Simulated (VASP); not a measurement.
# VASP 6.6.1 run: RbPbCl$_{3}$

INCAR

```
GGA = PE
NELM = 74
SIGMA = 0.05
EDIFF = 1E-7
PREC = Accurate
ENCUT = 520
LWAVE = .FALSE.
IBRION = -1
LCHARG = .FALSE.
NSW = 0
LREAL = .FALSE.
NBANDS = 30
ISIF = 2
ISMEAR = 2
LASPH = .TRUE.
```

KPOINTS

```
KPOINTS created by Atomic Simulation Environment
0
Gamma
4 4 4
0 0 0
```

POSCAR

```
Rb Pb Cl
 1.0000000000000000
     5.4882241999000003    0.0000000000000000    0.0000000000000000
     0.0000000000000000    5.6579630926000002    0.0000000000000000
     0.0000000000000000    0.0000000000000000    5.6579630926000002
 Rb  Pb  Cl
   1   1   3
Cartesian
  0.0000000000000000  0.0000000000000000  0.0000000000000000
  2.7441120999500002  2.8289815463000001  2.8289815463000001
  2.7441120999500002  2.8289815463000001  0.0000000000000000
  2.7441120999500002  0.0000000000000000  2.8289815463000001
  0.0000000000000000  2.8289815463000001  2.8289815463000001
```

The recommended PBE PAW datasets give the neutral cell 44 valence electrons.

Command

```
mpirun -np 1 vasp_std
```

OSZICAR

```
N       E                     dE             d eps       ncg     rms          rms(c)
DAV:   1     0.407858808687E+03    0.40786E+03   -0.19316E+04  1080   0.134E+03
DAV:   2     0.320296281843E+02   -0.37583E+03   -0.35840E+03  1234   0.315E+02
DAV:   3    -0.161163961954E+02   -0.48146E+02   -0.47185E+02  1380   0.122E+02
DAV:   4    -0.181114263304E+02   -0.19950E+01   -0.19883E+01  1702   0.295E+01
DAV:   5    -0.181717469995E+02   -0.60321E-01   -0.60304E-01  1530   0.374E+00    0.553E+00
DAV:   6    -0.173105895724E+02    0.86116E+00   -0.14951E+00  1574   0.122E+01    0.355E+00
DAV:   7    -0.172657656796E+02    0.44824E-01   -0.61447E-01  1678   0.427E+00    0.197E+00
DAV:   8    -0.172775758258E+02   -0.11810E-01   -0.84206E-02  1636   0.246E+00    0.331E-01
DAV:   9    -0.172740171621E+02    0.35587E-02   -0.20771E-02  1706   0.115E+00    0.140E-01
DAV:  10    -0.172744238098E+02   -0.40665E-03   -0.23823E-03  1396   0.308E-01    0.443E-02
DAV:  11    -0.172744889258E+02   -0.65116E-04   -0.23447E-04  1740   0.116E-01    0.198E-02
DAV:  12    -0.172744897050E+02   -0.77920E-06   -0.32665E-05  1460   0.674E-02    0.906E-03
DAV:  13    -0.172744462816E+02    0.43423E-04   -0.39849E-06  1572   0.152E-02    0.349E-03
DAV:  14    -0.172744464797E+02   -0.19820E-06   -0.76507E-07  1362   0.106E-02    0.573E-04
DAV:  15    -0.172744465831E+02   -0.10335E-06   -0.65070E-08   912   0.209E-03    0.342E-04
DAV:  16    -0.172744465545E+02    0.28550E-07   -0.19320E-08   846   0.138E-03
   1 F= -.17274447E+02 E0= -.17274457E+02  d E =0.430164E-04
```

From OUTCAR

```
k-points           NKPTS =     18   k-points in BZ     NKDIM =     18   number of bands    NBANDS=     30

   NELECT =      44.0000    total number of electrons

   dimension x,y,z NGX =    42 NGY =   42 NGZ =   42
   dimension x,y,z NGXF=    84 NGYF=   84 NGZF=   84

  energy-cutoff  :      520.00
  volume of cell :      175.69
      direct lattice vectors                 reciprocal lattice vectors
     5.488224200  0.000000000  0.000000000     0.182208300  0.000000000  0.000000000
     0.000000000  5.657963093  0.000000000     0.000000000  0.176742051  0.000000000
     0.000000000  0.000000000  5.657963093     0.000000000  0.000000000  0.176742051

 k-points in reciprocal lattice and weights: KPOINTS created by Atomic Simulation Env
   0.00000000  0.00000000  0.00000000       0.016
   0.25000000  0.00000000  0.00000000       0.031
   0.50000000  0.00000000  0.00000000       0.016
   0.00000000  0.25000000  0.00000000       0.062
   0.25000000  0.25000000  0.00000000       0.125
   0.50000000  0.25000000  0.00000000       0.062
   0.00000000  0.50000000  0.00000000       0.031
   0.25000000  0.50000000  0.00000000       0.062
   ...

 E-fermi :   1.4990

 k-point     1 :       0.0000    0.0000    0.0000
  band No.  band energies     occupation
      1     -25.5747      2.00000
      2     -15.4269      2.00000
      3     -15.3573      2.00000
      4     -15.1428      2.00000
      5     -15.1344      2.00000
      6     -15.1344      2.00000
      7     -13.7540      2.00000
      8     -12.8657      2.00000
      9     -12.8571      2.00000
     10      -9.6317      2.00000
     11      -9.6317      2.00000
     12      -9.6280      2.00000
     13      -5.1771      2.00000
     14      -3.4231      2.00000
     15      -3.2138      2.00000
     16      -3.2138      2.00000
     17      -1.2302      2.00000
     18      -1.2302      2.00000
     19      -1.1698      2.00000
     20      -1.1488      2.00000
     21      -1.1488      2.00000
     22      -1.1456      2.00000
     23       4.2711      0.00000
     24       6.1723      0.00000
     25       6.2362      0.00000
     26       6.9841      0.00000
     27       7.1135      0.00000
     28       7.1135      0.00000
     29       7.4665      0.00000
     30       7.4665      0.00000

 k-point     2 :       0.2500    0.0000    0.0000
  band No.  band energies     occupation
      1     -25.5745      2.00000
      2     -15.3571      2.00000
      3     -15.3529      2.00000
      4     -15.1428      2.00000
      5     -15.1354      2.00000
      6     -15.1354      2.00000
      7     -13.6823      2.00000
      8     -13.0470      2.00000
      9     -12.8644      2.00000
     10      -9.6296      2.00000
     11      -9.6296      2.00000
     12      -9.6259      2.00000
     13      -5.9119      2.00000
     14      -3.1452      2.00000
     15      -3.1452      2.00000
     16      -2.1957      2.00000
     17      -1.3157      2.00000
     18      -1.3157      2.00000
     19      -1.2321      2.00000
     20      -1.1728      2.00000
     21      -1.1728      2.00000
     22      -1.0210      2.00000
     23       4.8198      0.00000
     24       6.2507      0.00000
     25       6.6181      0.00000
     26       6.6808      0.00000
     27       6.8483      0.00000
     28       6.8483      0.00000
     29       7.2260      0.00000
     30       7.9015      0.00000

 ...

  Total        3.0160801      1.0474900      1.0474900      0.0000000      0.0000000     -0.0000000
  in kB       27.5043500      9.5523098      9.5523098      0.0000000      0.0000000     -0.0000000
  external PRESSURE =      15.5363232 kB  Pullay stress =       0.0000000 kB

 POSITION                                       TOTAL-FORCE (eV/Angst)
 -----------------------------------------------------------------------------------
      0.00000      0.00000      0.00000         0.000000      0.000000      0.000000
      2.74411      2.82898      2.82898         0.000000      0.000000      0.000000
      2.74411      2.82898      0.00000         0.000000      0.000000      0.000000
      2.74411      0.00000      2.82898         0.000000      0.000000      0.000000
      0.00000      2.82898      2.82898         0.000000      0.000000      0.000000
 -----------------------------------------------------------------------------------
    total drift:                                0.000000     -0.000000     -0.000000

  FREE ENERGIE OF THE ION-ELECTRON SYSTEM (eV)
  ---------------------------------------------------
  free  energy   TOTEN  =       -17.2744465545 eV

  energy  without entropy=      -17.2744895710  energy(sigma->0) =      -17.27445731
```

It converged. Results: gap between bands v and c on the k mesh 1.87 eV; least direct gap on the k mesh 1.87 eV; pressure 1.6 GPa. Band v is the last that the valence electrons fill when counted band by band, and c is the next.

On sound settings PBE gives a gap of 1.87 eV on its mesh and a pressure of 1.6 GPa for the intended cell.

The run took about 91 s on one core of a shared host (Intel Xeon Platinum 8488C) and held 0.3 GiB at most.
